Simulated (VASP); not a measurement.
SrTe (relaxed from the CsCl type structure, space group Pm-3m) is relaxed at rising pressure, each step from the one before. Symmetry mostly holds the structure type, and other phases were not tried. The mesh follows the cell, and a change of mesh leaves a small step in the series.

```
CELL_PARAMETERS angstrom
      4.02329     0.00000     0.00000
      0.00000     4.02329     0.00000
      0.00000     0.00000     4.02329
ATOMIC_POSITIONS crystal
  Sr 0.00000 0.00000 0.00000
  Te 0.50000 0.50000 0.50000
```

Calculation: PBEsol GGA, VASP's PBE PAW potentials (set 64) (plane waves; VASP). Settings: 500 eV cut-off, Γ-centred meshes as listed, Gaussian smearing of 0.050 eV up to 10 GPa and first-order Methfessel–Paxton smearing of 0.1 eV from 20 GPa, potentials Sr_sv Te.

```json
[
 {"P (GPa)": "0", "V (Å³/atom)": "32.56", "H − H(0) (eV/atom)": "0.000", "space group": "Pm-3m", "k-mesh": "7×7×7"},
 {"P (GPa)": "5", "V (Å³/atom)": "29.36", "H − H(0) (eV/atom)": "0.961", "space group": "Pm-3m", "k-mesh": "7×7×7"},
 {"P (GPa)": "10", "V (Å³/atom)": "…", "H − H(0) (eV/atom)": "…", "space group": "Pm-3m", "k-mesh": "7×7×7"},
 {"P (GPa)": "20", "V (Å³/atom)": "24.49", "H − H(0) (eV/atom)": "3.449", "space group": "Pm-3m", "k-mesh": "10×10×10"},
 {"P (GPa)": "30", "V (Å³/atom)": "22.67", "H − H(0) (eV/atom)": "4.917", "space group": "Pm-3m", "k-mesh": "10×10×10"},
 {"P (GPa)": "45", "V (Å³/atom)": "…", "H − H(0) (eV/atom)": "…", "space group": "Pm-3m", "k-mesh": "11×11×11"}
]
```

Q: Fill in the missing entries.

A: 
- 10, V (Å³/atom): 27.32
- 10, H − H(0) (eV/atom): 1.844
- 45, V (Å³/atom): 20.73
- 45, H − H(0) (eV/atom): 6.944

Pressures at which the relaxation failed are left out.

The structure was generated: SrTe was put into the CsCl type type (Pm-3m), which need not be its known phase.
